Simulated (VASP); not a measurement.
VASP runs on NiSi₂ (space group Fm-3m) share one base input (PBE GGA, plane waves, VASP's PBE PAW potentials (set 64)) and change the settings named in each case.

**POSCAR**
```
NiSi2
1
    0.0000000000     2.6885000000     2.6885000000
    2.6885000000     0.0000000000     2.6885000000
    2.6885000000     2.6885000000     0.0000000000
Si Ni
2 1
Direct
  0.2500000000   0.2500000000   0.2500000000
  0.7500000000   0.7500000000   0.7500000000
  0.0000000000   0.0000000000   0.0000000000
```

INCAR:
```
SYSTEM = NiSi2
PREC = Accurate
ENCUT = 300
EDIFF = 1E-6
NELM = 100
ALGO = Normal
LREAL = .FALSE.
LASPH = .TRUE.
ISMEAR = 1
SIGMA = 0.1
GGA = PE
LMAXMIX = 4
LWAVE = .FALSE.
LCHARG = .FALSE.
ISIF = 2
```

KPOINTS:
```
Automatic mesh
0
Gamma
9 9 9
0 0 0
```

POTCAR, in this order: Si Ni (PBE.64 set). Program: vasp_std.

| change | E(σ→0) (eV/atom) | pressure (GPa) | −TS (eV) |
|---|---|---|---|
| base run | -5.7787 | 6.11 | 0.0005 |
| KPOINTS 5×5×5 Γ-centred mesh | -5.7638 | 6.29 | -0.0013 |
| KPOINTS 5×5×5 Γ-centred mesh shifted by (0.5, 0.5, 0.5) | -5.7842 | 5.67 | -0.0015 |
| KPOINTS 6×6×6 Γ-centred mesh | -5.7770 | 6.27 | -0.0032 |
| KPOINTS 6×6×6 Γ-centred mesh shifted by (0.5, 0.5, 0.5) | -5.7797 | 4.93 | 0.0001 |
| KPOINTS 7×7×7 Γ-centred mesh | -5.7842 | 5.42 | -0.0020 |
| KPOINTS 7×7×7 Γ-centred mesh shifted by (0.5, 0.5, 0.5) | -5.7749 | 5.74 | -0.0021 |
| KPOINTS 9×9×9 Γ-centred mesh shifted by (0.5, 0.5, 0.5) | -5.7785 | 5.43 | -0.0011 |
| KPOINTS 9×9×9 Γ-centred mesh shifted by (0, 0, 0.5) | -5.7785 | 5.43 | -0.0011 |

The differences between rows are k-mesh error. The pressure is not converged even at 9×9×9: it is 6.11 GPa on the unshifted mesh and 5.43 GPa on the shifted ones. With Methfessel–Paxton smearing (ISMEAR = 1), −TS is a smearing term and not a physical entropy, so it can take either sign.

Energies of different potentials or functionals have different zeros.  At 300 eV the pressure can carry a Pulay error.

Left out are runs that ran out of time, are held back, or changed the cell or the kind of run, fixed moments of cells without a moment, rows past the twelfth, gaps on odd meshes, pressures of charged cells and columns that move by less than the noise.

The structure is a typed NiSi2 crystal. The cell was not relaxed at this level, its lattice was scaled by up to 2.5 %. The run is not spin-polarised, so no magnetic state was tried.
